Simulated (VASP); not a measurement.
Method: PBE GGA with D3 dispersion (Becke-Johnson damping), VASP's PBE PAW potentials (set 64) (plane waves; VASP 6.6.1). For the first row: Run with 520 eV cut-off, 8×8×8 Γ-centred mesh, first-order Methfessel-Paxton smearing of 0.10 eV, potentials Mg Sn_d.

```csv
system,energy (eV/atom)
Mg₂Sn (antifluorite),-2.7721
Mg (hcp),-1.7941
Sn (beta),-4.1878
```

The references are the elements' solids at the same level; no temperature or zero-point terms are added.

Q: What is the formation energy per atom of Mg2Sn?

A: The references average (2×(-1.7941) + 1×(-4.1878))/3 = -2.5920 eV, so the formation energy is -2.7721 − (-2.5920) = -0.180 eV/atom.
